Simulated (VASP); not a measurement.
All values below come from optB86b-vdW, VASP's PBE PAW potentials (set 64) (plane waves; VASP).

Input for VASP

**KPOINTS**
```
k-points along high-symmetry lines
15
Line-mode
Reciprocal
  0.000000   0.000000   0.000000 ! GAMMA
  0.500000   0.000000   0.500000 ! X

  0.500000   0.000000   0.500000 ! X
  0.625000   0.250000   0.625000 ! U

  0.375000   0.375000   0.750000 ! K
  0.000000   0.000000   0.000000 ! GAMMA

  0.000000   0.000000   0.000000 ! GAMMA
  0.500000   0.500000   0.500000 ! L

  0.500000   0.500000   0.500000 ! L
  0.500000   0.250000   0.750000 ! W

  0.500000   0.250000   0.750000 ! W
  0.500000   0.000000   0.500000 ! X
```

### INCAR
```
! general
SYSTEM   = PtAl2
PREC     = Accurate
ENCUT    = 520
LREAL    = .FALSE.   ! projection in real space or not
LASPH    = .TRUE.   ! aspherical one-centre terms
ICHARG   = 11

! electronic loop
EDIFF    = 1E-7   ! SCF stop (eV)
NELM     = 100   ! most electronic steps
ALGO     = Normal   ! blocked Davidson
LMAXMIX  = 6

! smearing
ISMEAR   = 0
SIGMA    = 0.05   ! width (eV)

! functional
GGA      = MK
LUSE_VDW = .TRUE.
AGGAC    = 0.0
PARAM1   = 0.1234
PARAM2   = 1.0

! output
LWAVE    = .FALSE.
LCHARG   = .FALSE.
LORBIT   = 11   ! lm-projected
```

POSCAR:
```
PtAl2
1
    0.0000000000     2.9607319523     2.9607319523
    2.9607319523     0.0000000000     2.9607319523
    2.9607319523     2.9607319523     0.0000000000
Al Pt
2 1
Direct
  0.2500000000   0.2500000000   0.2500000000
  0.7500000000   0.7500000000   0.7500000000
  0.0000000000   0.0000000000   0.0000000000
```

POTCAR, in this order: Al Pt (PBE.64 set). Program: vasp_std. Read from the step before: CHGCAR.

The resulting files:

File OUTCAR:
```
 ion  position               nearest neighbor table
   1  0.250  0.250  0.250-   3 2.56   3 2.56   3 2.56   3 2.56   2 2.96   2 2.96   2 2.96   2 2.96
                             2 2.96   2 2.96
   2  0.750  0.750  0.750-   3 2.56   3 2.56   3 2.56   3 2.56   1 2.96   1 2.96   1 2.96   1 2.96
                             1 2.96   1 2.96
   3  0.000  0.000  0.000-   1 2.56   2 2.56   2 2.56   2 2.56   2 2.56   1 2.56   1 2.56   1 2.56
  LATTYP: Found a face centered cubic cell.
 ALAT       =     5.9214639046
 Subroutine PRICEL returns:
 Original cell was already a primitive cell.
 Subroutine GETGRP returns: Found 48 space group operations
The static configuration has the point symmetry O_h .
The dynamic configuration has the point symmetry O_h .
 Subroutine INISYM returns: Found 48 space group operations
   k-points           NKPTS =     90   k-points in BZ     NKDIM =     90   number of bands    NBANDS=     12
   number of dos      NEDOS =    301   number of ions     NIONS =      3
   total plane-waves  NPLWV =  32768
   dimension x,y,z NGX =    32 NGY =   32 NGZ =   32
   dimension x,y,z NGXF=    64 NGYF=   64 NGZF=   64
   ions per type =               2   1
   PREC   = accura    normal or accurate (medium, high low for compatibility)
   ISTART =      0    job   : 0-new  1-cont  2-samecut
   ICHARG =     11    charge: 1-file 2-atom 10-const
   ISPIN  =      1    spin polarized calculation?
   LNONCOLLINEAR =      F non collinear calculations
   LSORBIT =      F    spin-orbit coupling
   INIWAV =      1    electr: 0-lowe 1-rand  2-diag
   ENCUT  =  520.0 eV  38.22 Ry    6.18 a.u.   7.79  7.79  7.79*2*pi/ulx,y,z
   NELM   =    100;   NELMIN=  2; NELMDL= -5     # of ELM steps
   EDIFF  = 0.1E-06   stopping-criterion for ELM
   LREAL  =      F    real-space projection
   NLSPLINE    = F    spline interpolate recip. space projectors
   LMAXMIX     =    6 max onsite mixed and CHGCAR
   VOSKOWN=      0    Vosko Wilk Nusair interpolation
   EDIFFG = 0.1E-05   stopping-criterion for IOM
   NSW    =      0    number of steps for IOM
   NBLOCK =      1;   KBLOCK =      1    inner block; outer block
   IBRION =     -1    ionic relax: 0-MD 1-quasi-New 2-CG
   NFREE  =      0    steps in history (QN), initial steepest desc. (CG)
   ISIF   =      2    stress and relaxation
   ISYM   =      2    0-nonsym 1-usesym 2-fastsym
   TEIN   =    0.0    initial temperature
   TEBEG  =    0.0;   TEEND  =   0.0 temperature during run
   SMASS  =  -3.00    Nose mass-parameter (am)
   PSTRESS=    0.0 pullay stress
   NELECT =      16.0000    total number of electrons
   EFERMI =   0.00;   METHOD = LEGACY
   ISMEAR =     0;   SIGMA  =   0.05  broadening in eV -4-tet -1-fermi 0-gaus
   IALGO  =     38    algorithm
   LDIAG  =      T    sub-space diagonalisation (order eigenvalues)
   IMIX   =      4    mixing-type and parameters
     AMIX     =   0.40;   BMIX     =  1.00
     AMIX_MAG =   1.60;   BMIX_MAG =  1.00
     AMIN     =   0.10
   GGA     = MK    functional components
   VOSKOWN =     0    Vosko Wilk Nusair interpolation
   LHFCALC =     F    Hartree Fock is set to
   LHFONE  =     F    Hartree Fock one center treatment
   AEXX    =    0.0000 exact exchange contribution
   LUSE_VDW   =     T    switch on vdW DFT
   IVDW    =     0    specifies the selected vdW correction
   LEPSILON=     F    determine dielectric tensor
   LRPA    =     F    only Hartree local field effects (RPA)
  energy-cutoff  :      520.00
  volume of cell :       51.91
      direct lattice vectors                 reciprocal lattice vectors
     0.000000000  2.960731952  2.960731952    -0.168877159  0.168877159  0.168877159
     2.960731952  0.000000000  2.960731952     0.168877159 -0.168877159  0.168877159
     2.960731952  2.960731952  0.000000000     0.168877159  0.168877159 -0.168877159
 k-point     1 :   0.0000 0.0000 0.0000  plane waves:    1411
 k-point     2 :   0.0357 0.0000 0.0357  plane waves:    1403
 k-point     3 :   0.0714 0.0000 0.0714  plane waves:    1415
 k-point     4 :   0.1071 0.0000 0.1071  plane waves:    1411
 k-point     5 :   0.1429 0.0000 0.1429  plane waves:    1399
 k-point     6 :   0.1786 0.0000 0.1786  plane waves:    1383
...
```

OSZICAR:
```
       N       E                     dE             d eps       ncg     rms          rms(c)
DAV:   1     0.602397710767E+02    0.60240E+02   -0.68232E+03  2184   0.113E+03
DAV:   2    -0.100360562661E+02   -0.70276E+02   -0.62051E+02  2528   0.190E+02
DAV:   3    -0.119027503873E+02   -0.18667E+01   -0.18498E+01  2756   0.313E+01
DAV:   4    -0.119194390558E+02   -0.16689E-01   -0.16663E-01  2600   0.342E+00
DAV:   5    -0.119197478972E+02   -0.30884E-03   -0.30878E-03  2732   0.484E-01
DAV:   6    -0.119197561257E+02   -0.82285E-05   -0.82289E-05  2624   0.777E-02
DAV:   7    -0.119197563839E+02   -0.25821E-06   -0.25900E-06  2732   0.140E-02
DAV:   8    -0.119197563924E+02   -0.85279E-08   -0.74211E-08  2096   0.246E-03
   1 F= -.11919756E+02 E0= -.11919056E+02  d E =-.140114E-02
```

**OUTCAR**
```
 val. band max:        8.2613218825   @ k =   0.5000   0.4464   0.5536

 cond. band min:       8.3006010394   @ k =   0.2500   0.0000   0.2500



 k-point     1 :       0.0000    0.0000    0.0000
  band No.  band energies     occupation
      1      -2.3938      2.00000
      2       2.7586      2.00000
      3       2.7586      2.00000
      4       2.7586      2.00000
      5       4.1101      2.00000
      6       4.1101      2.00000
      7      10.7206      0.00000
      8      11.5950      0.00000
      9      11.5950      0.00000
     10      11.5950      0.00000
     11      13.1770      0.00000
     12      13.1770      0.00000

 k-point     2 :       0.0357    0.0000    0.0357
  band No.  band energies     occupation
      1      -2.3704      2.00000
      2       2.7432      2.00000
      3       2.7673      2.00000
      4       2.7673      2.00000
      5       4.0981      2.00000
      6       4.1158      2.00000
      7      10.7236      0.00000
      8      11.3730      0.00000
      9      11.3730      0.00000
     10      11.4738      0.00000
     11      13.2242      0.00000
     12      13.4104      0.00000

 k-point     3 :       0.0714    0.0000    0.0714
  band No.  band energies     occupation
      1      -2.3002      2.00000
      2       2.6982      2.00000
      3       2.7934      2.00000
      4       2.7934      2.00000
      5       4.0626      2.00000
      6       4.1326      2.00000
      7      10.7322      0.00000
      8      10.9055      0.00000
      9      10.9055      0.00000
     10      11.1354      0.00000
     11      13.3637      0.00000
     12      13.4663      0.00000

 k-point     4 :       0.1071    0.0000    0.1071
  band No.  band energies     occupation
      1      -2.1836      2.00000
      2       2.6273      2.00000
      3       2.8370      2.00000
      4       2.8370      2.00000
      5       4.0046      2.00000
      6       4.1599      2.00000
      7      10.3731      0.00000
...
```

The density is held fixed in this step, so its total energy and stress have no physical meaning. Unless said otherwise, spin-orbit coupling is left out, though it shifts the bands of the heavy elements here.

The compound is PtAl2 in the fluorite structure. It was relaxed first. It is a metal at this level: bands cross the Fermi level along the path, so the "val. band max" and "cond. band min" in OUTCAR are only the sampled levels nearest to the Fermi level, and their difference is no band gap.
